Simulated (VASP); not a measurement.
# ReS2 in VASP: a series of runs

The runs below take ReS2 through single point, with r2SCAN+rVV10.

Program: VASP 6.6.1. These are calculated values, not measurements. Logs are shortened: lines on timing, memory, paths and dates and some standing lists are left out, and cuts for length are marked.

### Step 1. The cell of the first run

The cell holds a sheet with vacuum, 24 atoms: a = 6.294 Å, b = 6.398 Å, c = 23.000 Å, α = 90.00°, β = 90.00°, γ = 61.24°.

### Step 2. Single point, r2SCAN+rVV10

POSCAR

```
ReS2
1.0
    6.2935644895     -0.0070037520      0.0000000000
    3.0843858847      5.6060073116      0.0000000000
    0.0000000000      0.0000000000     23.0000000000
Re S
8 16
Direct
    0.1325468058      0.1857102495      0.3655570038
    0.2553899759      0.5603074154      0.3703379172
    0.7060514580      0.1583824771      0.3672382123
    0.6818775188      0.5873566105      0.3685767842
    0.9447110364      0.5714867965      0.6296620789
    1.0675541884      0.9460840320      0.6344429896
    1.5182234074      0.5444377055      0.6314232258
    1.4940495038      0.9734118000      0.6327617847
    0.8778976501      0.7768355018      0.3169534450
    0.3389202971      0.8085715809      0.3097477055
    0.0490833284      0.9374037363      0.4261839457
    0.0099926920      0.4779634983      0.4356323509
    0.5100356850      0.9690022918      0.4188456019
    0.8385478391      0.3149909072      0.2925151378
    0.5499847898      0.4297699698      0.4433540348
    0.3780221890      0.2679511787      0.3002196191
    1.6900652234      1.1627922819      0.5811544174
    1.1510175470      1.1943908571      0.5738160773
    0.8611805092      1.3232230690      0.6902523427
    0.8220787673      0.8638435537      0.6997803238
    1.3222032461      1.3549590049      0.6830465827
    1.6501162727      0.7020246548      0.5566459468
    1.3615531379      0.8168038584      0.7074848532
    1.1901083130      0.6538311998      0.5643676185
```

INCAR.step1

```
ALGO = Normal
EDIFF = 1E-4
ENCUT = 520
GGA = PE
ISMEAR = 0
LASPH = T
LCHARG = F
LREAL = Auto
LUSENCCL = F
LWAVE = T
NBANDS = 94
NELM = 100
PREC = Accurate
SIGMA = 0.01
```

INCAR.step2

```
ALGO = Normal
BPARAM = 11.95
CPARAM = 0.0093
EDIFF = 1E-6
ENCUT = 520
ISIF = 2
ISMEAR = 0
ISTART = 1
IVDW_NL = 2
LASPH = T
LCHARG = T
LELF = T
LMIXTAU = T
LREAL = Auto
LUSENCCL = F
LUSE_VDW = T
LVHAR = T
LWAVE = F
METAGGA = R2SCAN
NBANDS = 94
NELM = 100
PREC = Accurate
SIGMA = 0.01
```

KPOINTS

```
k-points
0
Gamma
  4 4 1
```

Potentials or basis: VASP PAW PBE potentials, release 64 (Re, S).

Command:

```sh
cat potpaw_PBE.64/Re/POTCAR potpaw_PBE.64/S/POTCAR > POTCAR
cp INCAR.step1 INCAR
mpirun -np 1 vasp_std > vasp.out
cp INCAR.step2 INCAR
mpirun -np 1 vasp_std > vasp.out
```

OUTCAR:

```text
BPARAM = 11.95
   EDIFF = 1E-6
   ENCUT = 520
   ISIF = 2
   ISMEAR = 0
   ISTART = 1
   IVDW_NL = 2
   LASPH = T
   LREAL = Auto
   METAGGA = R2SCAN
   NELM = 100
   PREC = Accurate

 ion  position               nearest neighbor table
   1  0.133  0.186  0.366-  12 2.30  14 2.34  11 2.36  16 2.39  13 2.43  10 2.48   4 2.76   3 2.77
                             2 2.85
   2  0.255  0.560  0.370-  16 2.30  15 2.34  10 2.35  12 2.39   9 2.43  11 2.48   3 2.77   4 2.77
                             1 2.85
   3  0.706  0.158  0.367-  15 2.32  14 2.34  11 2.36  16 2.40  13 2.42   9 2.43   4 2.68   2 2.77
                             1 2.77
   4  0.682  0.587  0.369-  14 2.33  15 2.34  10 2.36  12 2.40   9 2.42  13 2.43   3 2.68   1 2.76
                             2 2.77
   5  0.945  0.571  0.630-  20 2.30  22 2.34  19 2.35  24 2.39  21 2.43  18 2.48   8 2.77   7 2.77
                             6 2.85
   6  0.068  0.946  0.634-  24 2.30  23 2.34  18 2.36  20 2.39  17 2.43  19 2.48   7 2.76   8 2.77
                             5 2.85
   7  0.518  0.544  0.631-  23 2.33  22 2.34  19 2.36  24 2.40  21 2.42  17 2.43   8 2.68   6 2.76
                             5 2.77
   8  0.494  0.973  0.633-  22 2.32  23 2.34  18 2.36  20 2.40  17 2.42  21 2.43   7 2.68   5 2.77
                             6 2.77
   9  0.878  0.777  0.317-   4 2.42   2 2.43   3 2.43
  10  0.339  0.809  0.310-   2 2.35   4 2.36   1 2.48
  11  0.049  0.937  0.426-   1 2.36   3 2.36   2 2.48
  12  0.010  0.478  0.436-   1 2.30   2 2.39   4 2.40
  13  0.510  0.969  0.419-   3 2.42   1 2.43   4 2.43
  14  0.839  0.315  0.293-   4 2.33   3 2.34   1 2.34
[... 8 lines left out ...]
  23  0.362  0.817  0.707-   7 2.33   8 2.34   6 2.34
  24  0.190  0.654  0.564-   6 2.30   5 2.39   7 2.40

  LATTYP: Found a simple monoclinic cell.
 ALAT       =     6.2935683865
 B/A-ratio  =     3.6545245221
 C/A-ratio  =     1.0166722370
 COS(beta)  =    -0.4810732475

  Lattice vectors:

 A1 = (   6.2935644895,  -0.0070037520,   0.0000000000)
 A2 = (   0.0000000000,   0.0000000000,  23.0000000000)
 A3 = (  -3.0843858847,  -5.6060073116,   0.0000000000)

Analysis of symmetry for initial positions (statically):
=====================================================================
 Subroutine PRICEL returns:
 Original cell was already a primitive cell.

 Routine SETGRP: Setting up the symmetry group for a
 simple monoclinic supercell.

 Subroutine GETGRP returns: Found  2 space group operations
 (whereof  1 operations were pure point group operations)
 out of a pool of  4 trial point group operations.

The static configuration has the point symmetry C_1 .
 The point group associated with its full space group is S_2 .
[... 151 lines left out ...]
   POTIM  = 0.5000    time-step for ionic-motion
   TEBEG  =    0.0;   TEEND  =   0.0 temperature during run
   PSTRESS=    0.0 pullay stress
   NELECT =     152.0000    total number of electrons
   NUPDOWN=      -1.0000    fix difference up-down
   EMIN   =  10.00;   EMAX   =-10.00  energy-range for DOS
   EFERMI =   0.00;   METHOD = LEGACY
   ISMEAR =     0;   SIGMA  =   0.01  broadening in eV -4-tet -1-fermi 0-gaus
   EFERMI_NEDOS =   21; number of points for ismear=-14 and -15
   IALGO  =     38    algorithm
   IMIX   =      4    mixing-type and parameters
     AMIX     =   0.40;   BMIX     =  1.00
     AMIX_MAG =   1.60;   BMIX_MAG =  1.00
  volume/ion in A,a.u.               =      33.83       228.31
  Fermi-wavevector in a.u.,A,eV,Ry     =   0.936501  1.769729 11.932761  0.877033
  Thomas-Fermi vector in A             =   2.063516
   LORBIT       =      0    0 simple, 1 ext, 2 COOP (PROOUT), +10 PAW based schemes
   METAGGA = R2SCAN    functional components
   LHFCALC =     F    Hartree Fock is set to
   AEXX    =    0.0000 exact exchange contribution
   IVDW_NL    =     2    kernel type
   BPARAM     =11.9500
   IVDW    =     0    specifies the selected vdW correction
   LEPSILON=     F    determine dielectric tensor
   LRPA    =     F    only Hartree local field effects (RPA)
 non-spin polarized calculation
 Gauss-broadening in eV      SIGMA  =   0.01
  energy-cutoff  :      520.00
  volume of cell :      811.98
 maximum number of plane-waves:     21898
 NGX is ok and might be reduce to    48
   NGX = 23   NGY = 23   NGZ = 85

 number of electron     152.0000003 magnetization

 Free energy of the ion-electron system (eV)
  ---------------------------------------------------
  ext. energy  EPLUGINS =         0.00000000
  ---------------------------------------------------
  free energy    TOTEN  =      -559.09071077 eV

  energy without entropy =     -559.09071077  energy(sigma->0) =     -559.09071077

 E-fermi :   0.1205     XC(G=0):  -6.3438

 val. band max:        0.0243205481   @ k =   0.0000   0.0000   0.0000
 cond. band min:       1.5472566030   @ k =   0.0000   0.0000   0.0000
 fundamental gap:      1.5229360550
 Fermi energy:         0.1204887296

 k-point     1 :       0.0000    0.0000    0.0000
  band No.  band energies     occupation
      1     -15.7673      2.00000
      2     -15.6667      2.00000
      3     -14.2606      2.00000
      4     -14.1054      2.00000
      5     -13.7895      2.00000
      6     -13.7477      2.00000
[... 899 lines left out ...]
     87       2.7376      0.00000
     88       2.8107      0.00000
 [bands above 88 left out]

------------------------ aborting loop because EDIFF is reached ----------------------------------------

  FORCE on cell =-STRESS in cart. coord.  units (eV):
  Direction    XX          YY          ZZ          XY          YZ          ZX
  --------------------------------------------------------------------------------------
  -------------------------------------------------------------------------------------
  Total       17.0636332     15.9513891     12.8665622      0.2890074     -0.0281868     -0.1289459
  in kB       33.6696094     31.4749522     25.3880355      0.5702634     -0.0556176     -0.2544334
  external PRESSURE =      30.1775324 kB  Pullay stress =       0.0000000 kB

 VOLUME and BASIS-vectors are now :
 -----------------------------------------------------------------------------
  energy-cutoff  :      520.00
  volume of cell :      811.98
      direct lattice vectors                 reciprocal lattice vectors
     6.293564489 -0.007003752  0.000000000     0.158795242 -0.087368028  0.000000000
     3.084385885  5.606007312  0.000000000     0.000198388  0.178270923 -0.000000000
     0.000000000  0.000000000 23.000000000    -0.000000000  0.000000000  0.043478261

 POSITION                                       TOTAL-FORCE (eV/Angst)
 -----------------------------------------------------------------------------------
      1.40699      1.04016      8.40781        -0.023966     -0.039365      0.021750
      3.33552      3.13930      8.51777         0.025733      0.037591     -0.012346
      4.93209      0.88295      8.44648         0.010915     -0.008291      0.017949
      6.10307      3.28795      8.47727        -0.012447      0.009153      0.007050
      7.70829      3.19714     14.48223        -0.025733     -0.037591      0.012346
      3.34324      5.30328     14.59219         0.023966      0.039365     -0.021750
[... 16 lines left out ...]
      4.79480      4.57648     16.27215        -0.041640      0.033630      0.608776
      3.21313      3.66405     12.98046        -0.031346      0.020974     -0.413424
 -----------------------------------------------------------------------------------
    total drift:                               -0.002996     -0.008452     -0.000178

  FREE ENERGIE OF THE ION-ELECTRON SYSTEM (eV)
  ---------------------------------------------------
  free  energy   TOTEN  =      -559.0907107728 eV

  energy  without entropy=     -559.0907107728  energy(sigma->0) =     -559.09071077
```

OSZICAR.step1:

```text
N       E                     dE             d eps       ncg     rms          rms(c)
DAV:   1     0.211781378037E+04    0.21178E+04   -0.51435E+04  2670   0.144E+03
DAV:   2     0.429819764531E+03   -0.16880E+04   -0.15539E+04  3572   0.120E+03
DAV:   3    -0.883039637487E+02   -0.51812E+03   -0.49148E+03  3448   0.565E+02
DAV:   4    -0.176091783703E+03   -0.87788E+02   -0.84745E+02  3416   0.221E+02
DAV:   5    -0.187416508943E+03   -0.11325E+02   -0.11082E+02  3664   0.601E+01    0.111E+02
DAV:   6    -0.179606231521E+03    0.78103E+01   -0.54085E+01  3672   0.733E+01    0.369E+01
DAV:   7    -0.178628941504E+03    0.97729E+00   -0.15627E+01  3584   0.359E+01    0.259E+01
DAV:   8    -0.178320760062E+03    0.30818E+00   -0.21177E+00  3432   0.136E+01    0.498E+00
DAV:   9    -0.178261665579E+03    0.59094E-01   -0.85988E-01  3640   0.828E+00    0.191E+00
DAV:  10    -0.178257983393E+03    0.36822E-02   -0.14091E-01  3224   0.359E+00    0.113E+00
DAV:  11    -0.178257092000E+03    0.89139E-03   -0.26090E-02  3592   0.122E+00    0.722E-01
DAV:  12    -0.178256944804E+03    0.14720E-03   -0.55922E-03  3024   0.727E-01    0.293E-01
DAV:  13    -0.178256743473E+03    0.20133E-03   -0.20115E-03  2408   0.371E-01    0.315E-01
DAV:  14    -0.178256691809E+03    0.51664E-04   -0.62756E-04  2040   0.197E-01
   1 F= -.17825669E+03 E0= -.17825669E+03  d E =-.705855E-22
```

Run time: 11 min. Hardware: 1 × NVIDIA H100 80GB with 1 thread of AMD EPYC 7R13 (Zen 3), shared host; peak memory 2 GiB.

Results:

```
Free energy            : -559.0907 eV
Largest force          : 0.611 eV/Å
Band gap on the k mesh : 1.52 eV
```

Forces on the atoms (eV/Å):
```
Re  -0.024 -0.039  0.022
Re   0.026  0.038 -0.012
Re   0.011 -0.008  0.018
Re  -0.012  0.009  0.007
Re  -0.026 -0.038  0.012
Re   0.024  0.039 -0.022
Re   0.012 -0.009 -0.007
Re  -0.011  0.008 -0.018
S   -0.016  0.024 -0.485
S    0.021 -0.003 -0.512
S   -0.023  0.017  0.481
S    0.031 -0.021  0.413
S    0.014  0.001  0.460
S    0.042 -0.034 -0.609
S   -0.041  0.006  0.461
S   -0.033  0.016 -0.522
S   -0.014 -0.001 -0.460
S    0.023 -0.017 -0.481
S   -0.021  0.003  0.512
S    0.033 -0.016  0.522
S    0.016 -0.024  0.485
S    0.041 -0.006 -0.461
S   -0.042  0.034  0.609
S   -0.031  0.021 -0.413
```

Caveat: the PAW data sets were made with another functional, which shifts forces and pressure a little; spin-orbit coupling is left out, which moves the levels of the heavy elements.

### Step 3. Single point, r2SCAN+rVV10

This run uses another cell than the first one.

POSCAR

```
ReS2
1.0
    6.3606915776     -0.0005175226      0.0000000000
    3.1231226447      5.6609214332      0.0000000000
    0.0000000000      0.0000000000     23.0000000000
Re S
8 16
Direct
    0.1312828998      0.1863932038      0.3624307499
    0.2546113645      0.5622931940      0.3668290918
    0.7044516741      0.1609906342      0.3640162538
    0.6814589311      0.5874703889      0.3651805462
    0.9454895840      0.5695013252      0.6331709082
    1.0688180487      0.9454013155      0.6375692501
    1.5186420173      0.5443241303      0.6348194538
    1.4956492744      0.9708038851      0.6359837462
    0.8760805467      0.7784969203      0.3129829685
    0.3400310174      0.8073806983      0.3057626404
    0.0458363432      0.9414679395      0.4236045851
    0.0106355682      0.4774582724      0.4324303218
    0.5096898241      0.9702692390      0.4162926175
    0.8391107244      0.3143529343      0.2888938738
    0.5473336913      0.4331164821      0.4402255074
    0.3752989717      0.2712327719      0.2967167864
    1.6904111244      1.1615252802      0.5837073825
    1.1542646053      1.1903265797      0.5763954149
    0.8600699311      1.3244138209      0.6942373596
    0.8248019768      0.8605617473      0.7032832136
    1.3240204018      1.3532975990      0.6870170315
    1.6527672572      0.6986780371      0.5597744926
    1.3609902241      0.8174415849      0.7111061262
    1.1894653802      0.6543362469      0.5675696782
```

INCAR.step1

```
ALGO     = Normal         # electronic algorithm
EDIFF    = 1E-4           # SCF threshold, eV
ENCUT    = 520            # plane-wave cutoff, eV
GGA      = PE             # functional
ISMEAR   = 0              # smearing method
LASPH    = True           # aspherical terms in the spheres
LCHARG   = False          # write CHGCAR
LREAL    = Auto         
LUSENCCL = False        
LWAVE    = True           # write WAVECAR
NBANDS   = 94             # bands
NELM     = 100            # most SCF steps
PREC     = Accurate       # precision mode
SIGMA    = 0.01           # smearing width, eV
```

INCAR.step2

```
ALGO     = Normal         # electronic algorithm
BPARAM   = 11.95        
CPARAM   = 0.0093       
EDIFF    = 1E-6           # SCF threshold, eV
ENCUT    = 520            # plane-wave cutoff, eV
ISIF     = 2              # what is computed and relaxed
ISMEAR   = 0              # smearing method
ISTART   = 1            
IVDW_NL  = 2            
LASPH    = True           # aspherical terms in the spheres
LCHARG   = False          # write CHGCAR
LMIXTAU  = True         
LREAL    = Auto         
LUSENCCL = False        
LUSE_VDW = True         
LWAVE    = False          # write WAVECAR
METAGGA  = R2SCAN         # meta-GGA
NBANDS   = 94             # bands
NELM     = 100            # most SCF steps
PREC     = Accurate       # precision mode
SIGMA    = 0.01           # smearing width, eV
```

KPOINTS is that of step 2.

Potentials or basis: VASP PAW PBE potentials, release 64 (Re, S).

Command:

```sh
cat potpaw_PBE.64/Re/POTCAR potpaw_PBE.64/S/POTCAR > POTCAR
cp INCAR.step1 INCAR
mpirun -np 1 vasp_std > vasp.out
cp INCAR.step2 INCAR
mpirun -np 1 vasp_std > vasp.out
```

It took 13 min on 1 × NVIDIA H100 80GB with 1 thread of AMD EPYC 7R13 (Zen 3), shared host; peak memory 2 GiB.

It converged, with:

* Free energy: -559.3492 eV
* Largest force: 0.162 eV/Å
* Band gap on the k mesh: 1.50 eV

Forces on the atoms (eV/Å):
```
Re   0.036 -0.038 -0.036
Re  -0.036  0.038  0.028
Re  -0.025 -0.063 -0.018
Re   0.027  0.065  0.012
Re   0.036 -0.038 -0.028
Re  -0.036  0.038  0.036
Re  -0.027 -0.065 -0.012
Re   0.025  0.063  0.018
S    0.005  0.013 -0.049
S   -0.004  0.056 -0.077
S    0.005 -0.057  0.075
S    0.003  0.040  0.118
S   -0.005 -0.012  0.049
S    0.003 -0.002 -0.160
S   -0.003  0.001  0.162
S   -0.003 -0.040 -0.114
S    0.005  0.012 -0.049
S   -0.005  0.057 -0.075
S    0.004 -0.056  0.077
S    0.003  0.040  0.114
S   -0.005 -0.013  0.049
S    0.003 -0.001 -0.162
S   -0.003  0.002  0.160
S   -0.003 -0.040 -0.118
```

Levels at points of the mesh, in eV from the valence-band top:
```
           k point  band 72  band 73  band 74  band 75  band 76  band 77  band 78  band 79  band 80  band 81
(0.00, 0.00, 0.00)    -0.38    -0.38    -0.25    -0.06     0.00     1.50     1.57     2.18     2.18     2.25
(0.50, 0.00, 0.00)    -0.65    -0.53    -0.43    -0.43    -0.32     1.76     1.89     2.13     2.14     2.19
(0.00, 0.50, 0.00)    -0.48    -0.39    -0.28    -0.16    -0.12     1.84     1.89     2.05     2.15     2.15
(0.50, 0.50, 0.00)    -0.59    -0.55    -0.45    -0.36    -0.35     1.82     1.85     2.00     2.00     2.08
```

Caveat: the PAW data sets were made with another functional, which shifts forces and pressure a little; spin-orbit coupling is left out, which moves the levels of the heavy elements.

### Step 4. Single point, r2SCAN+rVV10

This run uses another cell than the first one.

POSCAR

```
ReS2
1.0
    6.3606915776     -0.0005175226      0.0000000000
    3.1231226447      5.6609214332      0.0000000000
    0.0000000000      0.0000000000     23.0000000000
Re S
8 16
Direct
    0.1312828998      0.1863932038      0.3624307499
    0.2546113645      0.5622931940      0.3668290918
    0.7044516741      0.1609906342      0.3640162538
    0.6814589311      0.5874703889      0.3651805462
    0.9502058406      0.5695017564      0.6331709082
    1.0735343052      0.9454017466      0.6375692501
    1.5233582739      0.5443245615      0.6348194538
    1.5003655309      0.9708043162      0.6359837462
    0.8760805467      0.7784969203      0.3129829685
    0.3400310174      0.8073806983      0.3057626404
    0.0458363432      0.9414679395      0.4236045851
    0.0106355682      0.4774582724      0.4324303218
    0.5096898241      0.9702692390      0.4162926175
    0.8391107244      0.3143529343      0.2888938738
    0.5473336913      0.4331164821      0.4402255074
    0.3752989717      0.2712327719      0.2967167864
    1.6951273810      1.1615257114      0.5837073825
    1.1589808619      1.1903270109      0.5763954149
    0.8647861876      1.3244142521      0.6942373596
    0.8295182334      0.8605621785      0.7032832136
    1.3287366583      1.3532980301      0.6870170315
    1.6574835137      0.6986784683      0.5597744926
    1.3657064807      0.8174420161      0.7111061262
    1.1941816368      0.6543366780      0.5675696782
```

INCAR.step1

```
PREC = Accurate
ENCUT = 520
ISMEAR = 0
SIGMA = 0.01
LREAL = Auto
LASPH = True
NELM = 100
NBANDS = 94
GGA = PE
ALGO = Normal
EDIFF = 1E-4
LWAVE = True
LCHARG = False
LUSENCCL = False
```

INCAR.step2

```
PREC = Accurate
ENCUT = 520
EDIFF = 1E-6
ISMEAR = 0
SIGMA = 0.01
LREAL = Auto
LASPH = True
NELM = 100
ALGO = Normal
ISIF = 2
LWAVE = False
LCHARG = False
METAGGA = R2SCAN
LMIXTAU = True
LUSE_VDW = True
IVDW_NL = 2
BPARAM = 11.95
CPARAM = 0.0093
NBANDS = 94
ISTART = 1
LUSENCCL = False
```

KPOINTS

```
Automatic mesh
0
Gamma
  4 4 1
```

Command:

```sh
cat potpaw_PBE.64/Re/POTCAR potpaw_PBE.64/S/POTCAR > POTCAR
cp INCAR.step1 INCAR
mpirun -np 1 vasp_std > vasp.out
cp INCAR.step2 INCAR
mpirun -np 1 vasp_std > vasp.out
```

Run time: 13 min. Hardware: 1 × NVIDIA H100 80GB with 1 thread of AMD EPYC 7R13 (Zen 3), shared host; peak memory 2 GiB.

It converged, with:

```
Free energy            : -559.3493 eV
Largest force          : 0.162 eV/Å
Band gap on the k mesh : 1.50 eV
```

Forces on the atoms (eV/Å):
```
Re   0.037 -0.039 -0.035
Re  -0.035  0.038  0.029
Re  -0.024 -0.067 -0.017
Re   0.027  0.063  0.015
Re   0.035 -0.038 -0.029
Re  -0.037  0.039  0.035
Re  -0.027 -0.063 -0.015
Re   0.024  0.067  0.017
S    0.007  0.013 -0.048
S   -0.001  0.057 -0.078
S    0.004 -0.058  0.075
S    0.006  0.039  0.115
S   -0.007 -0.012  0.048
S    0.004 -0.002 -0.160
S    0.000  0.001  0.162
S   -0.003 -0.040 -0.115
S    0.007  0.012 -0.048
S   -0.004  0.058 -0.075
S    0.001 -0.057  0.078
S    0.003  0.040  0.115
S   -0.007 -0.013  0.048
S    0.000 -0.001 -0.162
S   -0.004  0.002  0.160
S   -0.006 -0.039 -0.115
```

Levels at points of the mesh, in eV from the valence-band top:
```csv
k point,band 74,band 75,band 76,band 77,band 78,band 79
"(0.00, 0.00, 0.00)",-0.25,-0.06,0.00,1.50,1.57,2.18
"(0.50, 0.00, 0.00)",-0.43,-0.42,-0.32,1.77,1.89,2.13
"(0.00, 0.50, 0.00)",-0.28,-0.16,-0.12,1.84,1.89,2.05
"(0.50, 0.50, 0.00)",-0.45,-0.36,-0.35,1.82,1.85,2.00
```

Caveat: the PAW data sets were made with another functional, which shifts forces and pressure a little; spin-orbit coupling is left out, which moves the levels of the heavy elements.

(Part 1 of 2 ends here.)
